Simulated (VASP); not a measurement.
# HfGeTe (P1) in VASP: notebook, part 2 of 2

VASP 6.6.1.

## (3) Single point, PBE

INCAR reads:

```
SYSTEM = HfGeTe
PREC = Accurate
ENCUT = 520
EDIFF = 1E-6
ISMEAR = 0
SIGMA = 0.1
LREAL = .FALSE.
LASPH = .TRUE.
NELM = 100
ALGO = Normal
ISIF = 2
LWAVE = .FALSE.
LCHARG = .FALSE.
GGA = PE
NBANDS = 39
```

KPOINTS reads:

```
regular mesh
0
G
  4 4 2
  0 0 0
```

POSCAR reads:

```
HfGeTe
1.0
    3.8324070000     -0.0211480000      0.0097230000
   -0.0211480000      3.7801550000     -0.0083550000
    0.0213550000     -0.0183500000      8.2773640000
Hf Te Ge
2 2 2
Direct
    0.0580993799      0.5383654144      0.2059415465
    0.4791662249      0.9899666295      0.7573785855
    0.0048507024      0.5080477308      0.6035742267
    0.4663215540      0.0360051767      0.4030180114
   -0.0216577969      0.0569539372      0.9824375766
    0.5469178556      0.5176704654      0.0074866170
```

Potentials or basis: VASP PAW PBE potentials, release 64 (Hf_pv, Te, Ge_d).

Launch:

```console
$ cat potpaw_PBE.64/Hf_pv/POTCAR potpaw_PBE.64/Te/POTCAR potpaw_PBE.64/Ge_d/POTCAR > POTCAR
$ mpirun -np 1 vasp_std > vasp.out
```

OUTCAR:

```text
SYSTEM = HfGeTe
   PREC = Accurate
   ENCUT = 520
   EDIFF = 1E-6
   ISMEAR = 0
   LREAL = .FALSE.
   LASPH = .TRUE.
   NELM = 100
   ISIF = 2
   GGA = PE

 ion  position               nearest neighbor table
   1  0.058  0.538  0.206-   6 2.49   6 2.56   5 2.61   5 2.72   4 2.93   4 2.97   3 3.30   4 3.36
                             4 3.37
   2  0.479  0.990  0.757-   5 2.68   5 2.69   6 2.75   3 2.86   6 2.88   4 2.94   3 2.98   3 3.01
                             3 3.07
   3  0.005  0.508  0.604-   2 2.86   2 2.98   2 3.01   4 3.01   2 3.07   4 3.13   4 3.18   1 3.30
                             4 3.34
   4  0.466  0.036  0.403-   1 2.93   2 2.94   1 2.97   3 3.01   3 3.13   3 3.18   3 3.34   1 3.36
                             1 3.37
   5  0.978  0.057  0.982-   6 2.42   1 2.61   6 2.62   2 2.68   2 2.69   1 2.72   6 2.78
   6  0.547  0.518  0.007-   5 2.42   1 2.49   1 2.56   5 2.62   2 2.75   5 2.78   2 2.88

  LATTYP: Found a triclinic cell.
 ALAT       =     8.5086628111
 B/A-ratio  =     0.4504206792
 C/A-ratio  =     1.0676736452
 COS(alpha) =     0.0000470539
 COS(beta)  =     0.1831175729
 COS(gamma) =     0.8959019119

  Lattice vectors:

 A1 = (  -7.6436660000,  -3.7378590000,  -0.0110910000)
 A2 = (  -3.8324070000,   0.0211480000,  -0.0097230000)
 A3 = (  -0.0002070000,  -3.7618050000,  -8.2690090000)

Analysis of symmetry for initial positions (statically):
=====================================================================
 Subroutine PRICEL returns:
 Original cell was already a primitive cell.

 Routine SETGRP: Setting up the symmetry group for a
 triclinic supercell.

 Subroutine GETGRP returns: Found  1 space group operations
 (whereof  1 operations were pure point group operations)
 out of a pool of  2 trial point group operations.

The static configuration has the point symmetry C_1 .

Analysis of symmetry for dynamics (positions and initial velocities):
=====================================================================
 Subroutine PRICEL returns:
 Original cell was already a primitive cell.

 Routine SETGRP: Setting up the symmetry group for a
 triclinic supercell.

 Subroutine GETGRP returns: Found  1 space group operations
 (whereof  1 operations were pure point group operations)
 out of a pool of  2 trial point group operations.

The dynamic configuration has the point symmetry C_1 .

 Subroutine INISYM returns: Found  1 space group operations
 (whereof  1 operations are pure point group operations),
 and found     1 'primitive' translations

----------------------------------------------------------------------------------------

                                     Primitive cell

  volume of cell :     119.9099

  direct lattice vectors                    reciprocal lattice vectors
     3.832407000 -0.021148000  0.009723000     0.260942367  0.001458356 -0.000669979
    -0.021148000  3.780155000 -0.008355000     0.001458356  0.264548864  0.000582713
     0.021355000 -0.018350000  8.277364000    -0.000305044  0.000265317  0.120812783

  length of vectors
     3.832477683  3.780223389  8.277411887     0.260947303  0.264553525  0.120813460

  position of ions in fractional coordinates (direct lattice)
     0.058099380  0.538365414  0.205941547
     0.479166225  0.989966630  0.757378585
[... 42 lines left out ...]
  0.000000  0.000000  0.000000      1.000000
  0.250000  0.000000  0.000000      2.000000
  0.500000  0.000000  0.000000      1.000000
  0.000000  0.250000 -0.000000      2.000000
  0.250000  0.250000  0.000000      2.000000
  0.500000  0.250000 -0.000000      2.000000
[... 12 lines left out ...]
  0.250000  0.500000  0.500000      2.000000
  0.500000  0.500000  0.500000      1.000000
   k-points           NKPTS =     20   k-points in BZ     NKDIM =     20   number of bands    NBANDS=     39
   number of dos      NEDOS =    301   number of ions     NIONS =      6
   total plane-waves  NPLWV =  53760
   dimension x,y,z NGX =    30 NGY =   28 NGZ =   64
   dimension x,y,z NGXF=    60 NGYF=   56 NGZF=  128
   ions per type =               2   2   2
   NGX,Y,Z   is equivalent  to a cutoff of  13.01, 12.31, 12.85 a.u.
   NGXF,Y,Z  is equivalent  to a cutoff of  26.03, 24.63, 25.71 a.u.
 SYSTEM =  HfGeTe
   PREC   = accura    normal or accurate (medium, high low for compatibility)
   ISTART =      0    job   : 0-new  1-cont  2-samecut
   ICHARG =      2    charge: 1-file 2-atom 10-const
   ISPIN  =      1    spin polarized calculation?
   LNONCOLLINEAR =      F non collinear calculations
   LSORBIT =      F    spin-orbit coupling
   LASPH  =      T    aspherical Exc in radial PAW
   ENCUT  =  520.0 eV  38.22 Ry    6.18 a.u.   7.13  7.03 15.39*2*pi/ulx,y,z
   NELM   =    100;   NELMIN=  2; NELMDL= -5     # of ELM steps
   EDIFF  = 0.1E-05   stopping-criterion for ELM
   LREAL  =      F    real-space projection
   EDIFFG = 0.1E-04   stopping-criterion for IOM
   NSW    =      0    number of steps for IOM
   IBRION =     -1    ionic relax: 0-MD 1-quasi-New 2-CG
   NFREE  =      0    steps in history (QN), initial steepest desc. (CG)
   ISIF   =      2    stress and relaxation
   ISYM   =      2    0-nonsym 1-usesym 2-fastsym
   POTIM  = 0.5000    time-step for ionic-motion
   TEBEG  =    0.0;   TEEND  =   0.0 temperature during run
   PSTRESS=    0.0 pullay stress
   NELECT =      60.0000    total number of electrons
   NUPDOWN=      -1.0000    fix difference up-down
   EMIN   =  10.00;   EMAX   =-10.00  energy-range for DOS
   EFERMI =   0.00;   METHOD = LEGACY
   ISMEAR =     0;   SIGMA  =   0.10  broadening in eV -4-tet -1-fermi 0-gaus
   EFERMI_NEDOS =   21; number of points for ismear=-14 and -15
   IALGO  =     38    algorithm
   IMIX   =      4    mixing-type and parameters
     AMIX     =   0.40;   BMIX     =  1.00
     AMIX_MAG =   1.60;   BMIX_MAG =  1.00
  volume/ion in A,a.u.               =      19.98       134.87
  Fermi-wavevector in a.u.,A,eV,Ry     =   1.299691  2.456061 22.982933  1.689198
  Thomas-Fermi vector in A             =   2.430939
   LORBIT       =      0    0 simple, 1 ext, 2 COOP (PROOUT), +10 PAW based schemes
   GGA     = PE    functional components
   LHFCALC =     F    Hartree Fock is set to
   AEXX    =    0.0000 exact exchange contribution
   IVDW    =     0    specifies the selected vdW correction
   LEPSILON=     F    determine dielectric tensor
   LRPA    =     F    only Hartree local field effects (RPA)
 non-spin polarized calculation
 Gauss-broadening in eV      SIGMA  =   0.10
  energy-cutoff  :      520.00
  volume of cell :      119.91
 maximum number of plane-waves:      3249
 NGX is ok and might be reduce to    30
   NGX = 15   NGY = 15   NGZ = 31

 number of electron      59.9999997 magnetization

 Free energy of the ion-electron system (eV)
  ---------------------------------------------------
  ext. energy  EPLUGINS =         0.00000000
  ---------------------------------------------------
  free energy    TOTEN  =       -36.92622764 eV

  energy without entropy =      -36.92505547  energy(sigma->0) =      -36.92564155

 E-fermi :   8.4364     XC(G=0): -11.4257

 val. band max:        8.3129653277   @ k =   0.0000   0.0000   0.5000
 cond. band min:       8.5635026831   @ k =   0.0000   0.0000   0.0000
 fundamental gap:      0.2505373554
 Fermi energy:         8.4364039818

 k-point     1 :       0.0000    0.0000    0.0000
  band No.  band energies     occupation
      1     -22.7135      2.00000
      2     -22.6672      2.00000
      3     -22.6538      2.00000
      4     -22.6105      2.00000
      5     -22.6046      2.00000
      6     -22.6020      2.00000
[... 829 lines left out ...]
     38      12.2218      0.00000
     39      13.5490      0.00000

------------------------ aborting loop because EDIFF is reached ----------------------------------------

  FORCE on cell =-STRESS in cart. coord.  units (eV):
  Direction    XX          YY          ZZ          XY          YZ          ZX
  --------------------------------------------------------------------------------------
  -------------------------------------------------------------------------------------
  Total       11.5715719      9.2202227     13.2327267      0.1300694      1.7994774     -0.5645118
  in kB      154.6137114    123.1961277    176.8092533      1.7379245     24.0437413     -7.5427321
  external PRESSURE =     151.5396975 kB  Pullay stress =       0.0000000 kB

 VOLUME and BASIS-vectors are now :
 -----------------------------------------------------------------------------
  energy-cutoff  :      520.00
  volume of cell :      119.91
      direct lattice vectors                 reciprocal lattice vectors
     3.832407000 -0.021148000  0.009723000     0.260942367  0.001458356 -0.000669979
    -0.021148000  3.780155000 -0.008355000     0.001458356  0.264548864  0.000582713
     0.021355000 -0.018350000  8.277364000    -0.000305044  0.000265317  0.120812783

 POSITION                                       TOTAL-FORCE (eV/Angst)
 -----------------------------------------------------------------------------------
      0.21567      2.03010      1.70072        -1.312343      0.351833      5.450978
      1.83160      3.71820      6.26549         0.445844      0.755416     -1.651199
      0.02074      1.90932      4.99181        -0.970778      0.012076      1.424911
      1.79498      0.11885      3.34016         1.400654     -0.358368     -2.808678
      3.76918      0.17658      8.14103         0.753118     -1.062323     -0.076807
      2.08522      1.94517      0.06296        -0.316495      0.301367     -2.339205
 -----------------------------------------------------------------------------------
    total drift:                                0.000368      0.000221      0.001103

  FREE ENERGIE OF THE ION-ELECTRON SYSTEM (eV)
  ---------------------------------------------------
  free  energy   TOTEN  =       -36.9262276374 eV

  energy  without entropy=      -36.9250554652  energy(sigma->0) =      -36.92564155
```

OSZICAR:

```text
N       E                     dE             d eps       ncg     rms          rms(c)
DAV:   1     0.546703956289E+03    0.54670E+03   -0.27890E+04  1952   0.300E+03
DAV:   2     0.517046312787E+02   -0.49500E+03   -0.47570E+03  1560   0.794E+02
DAV:   3    -0.336140119044E+02   -0.85319E+02   -0.83078E+02  1790   0.172E+02
DAV:   4    -0.386569693708E+02   -0.50430E+01   -0.49887E+01  1984   0.458E+01
DAV:   5    -0.387940936169E+02   -0.13712E+00   -0.13698E+00  1962   0.842E+00    0.656E+01
DAV:   6    -0.370064383272E+02    0.17877E+01   -0.53804E+00  2352   0.129E+01    0.381E+01
DAV:   7    -0.370124343191E+02   -0.59960E-02   -0.23060E+00  1921   0.736E+00    0.850E+00
DAV:   8    -0.369358972490E+02    0.76537E-01   -0.58483E-01  2146   0.411E+00    0.174E+00
DAV:   9    -0.369275636965E+02    0.83336E-02   -0.11628E-01  2157   0.227E+00    0.100E+00
DAV:  10    -0.369262634456E+02    0.13003E-02   -0.12849E-02  2041   0.111E+00    0.489E-01
DAV:  11    -0.369263004660E+02   -0.37020E-04   -0.16773E-03  2089   0.454E-01    0.157E-01
DAV:  12    -0.369262349865E+02    0.65479E-04   -0.40869E-04  2401   0.318E-01    0.633E-02
DAV:  13    -0.369262277631E+02    0.72234E-05   -0.57760E-05  2097   0.805E-02    0.197E-02
DAV:  14    -0.369262276374E+02    0.12567E-06   -0.87969E-06  1977   0.513E-02
   1 F= -.36926228E+02 E0= -.36925642E+02  d E =-.117217E-02
```

It took 42 s on 1 thread of Intel Xeon 6975P-C (Granite Rapids), shared host; peak memory 0.27 GiB.

What came out:

| Quantity | Value |
| --- | --- |
| Free energy | -36.9262 eV |
| Pressure | 15.2 GPa |
| Largest force | 5.618 eV/Å |
| Band gap on the k mesh | 0.25 eV (least direct gap 0.32 eV) |

Forces on the atoms (eV/Å):
```
Hf  -1.312  0.352  5.451
Hf   0.446  0.755 -1.651
Te  -0.971  0.012  1.425
Te   1.401 -0.358 -2.809
Ge   0.753 -1.062 -0.077
Ge  -0.316  0.301 -2.339
```

Levels at points of the mesh, in eV from the valence-band top:
```
           k point  band 26  band 27  band 28  band 29  band 30  band 31  band 32  band 33  band 34  band 35
(0.00, 0.00, 0.00)    -2.83    -1.90    -1.55    -0.44    -0.07     0.25     1.03     1.89     2.25     2.41
(0.50, 0.00, 0.00)    -2.03    -1.61    -1.17    -0.82    -0.51     0.27     0.64     1.95     2.47     2.63
(0.00, 0.50, 0.00)    -1.72    -1.63    -1.27    -1.11    -0.77     0.48     0.64     1.56     1.83     3.08
(0.50, 0.50, 0.00)    -3.91    -2.67    -2.60    -1.77    -1.74     2.37     2.70     2.81     3.07     3.27
(0.00, 0.00, 0.50)    -2.51    -2.23    -1.69    -0.17     0.00     0.42     0.80     1.59     1.93     2.21
(0.50, 0.00, 0.50)    -1.92    -1.41    -0.89    -0.44    -0.25     0.61     0.87     1.49     2.31     2.64
(0.00, 0.50, 0.50)    -2.10    -1.32    -1.20    -0.33    -0.04     0.41     0.74     1.40     2.17     2.85
(0.50, 0.50, 0.50)    -2.93    -2.70    -2.45    -1.80    -1.63     0.83     1.30     2.80     2.84     3.28
```

Caveat: the cell stands under pressure; spin-orbit coupling is left out, which moves the levels of the heavy elements; forces of over 1 eV/Å act on the atoms, so gaps and moduli don't describe the material at rest. A k mesh can miss the band edges.
